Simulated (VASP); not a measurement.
Computed with LDA (Ceperley-Alder, Perdew-Zunger), VASP's LDA PAW potentials (set 64) (plane waves; VASP).

Gaps are without spin-orbit coupling. BaO2 was relaxed within its Cmmm symmetry, where it is elastically unstable to shear at this level.

Task: Order these relaxed crystals by band gap, smallest first: Ga2ZnS4, P-42m (111); BaO2, Cmmm (65); TeW2Se3, P3m1 (156); C, C2/m (12).

Result: C, C2/m (12) (graphite with sheared layer stacking, a semimetal: no gap), TeW2Se3, P3m1 (156) (0.72 eV), BaO2, Cmmm (65) (1.46 eV), Ga2ZnS4, P-42m (111) (2.10 eV)
